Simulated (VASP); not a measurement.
```xyz
2
Lattice="1.4966 -2.5921 0.0194 1.4966 2.5921 -0.0194 0.0000 -0.0439 5.8510" Properties=species:S:1:pos:R:3 pbc="T T T"
Cd     1.4966     0.8531     1.4563
Cd     1.4966    -0.8970     4.3947
```

These are PBE GGA, VASP's PBE PAW potentials (set 64) (plane waves; VASP) values and carry that method's errors. Run with 480 eV cut-off, 14×14×6 Γ-centred mesh, first-order Methfessel-Paxton smearing of 0.10 eV, potentials Cd.

Task: Estimate the energy per atom (σ→0), pressure, band gap (on the k-mesh) with the smallest direct gap where there is one.

Result: 
The band gap (on the k-mesh) is none (metal, semimetal or under 0.01 eV), the energy per atom (σ→0) is -0.739 eV/atom and the pressure comes out as 1.04 GPa.

Total energies compare only between runs with the same potentials, cut-off and functional.

The compound is Cd in the hcp structure. This cell was strained or had an atom moved on purpose.
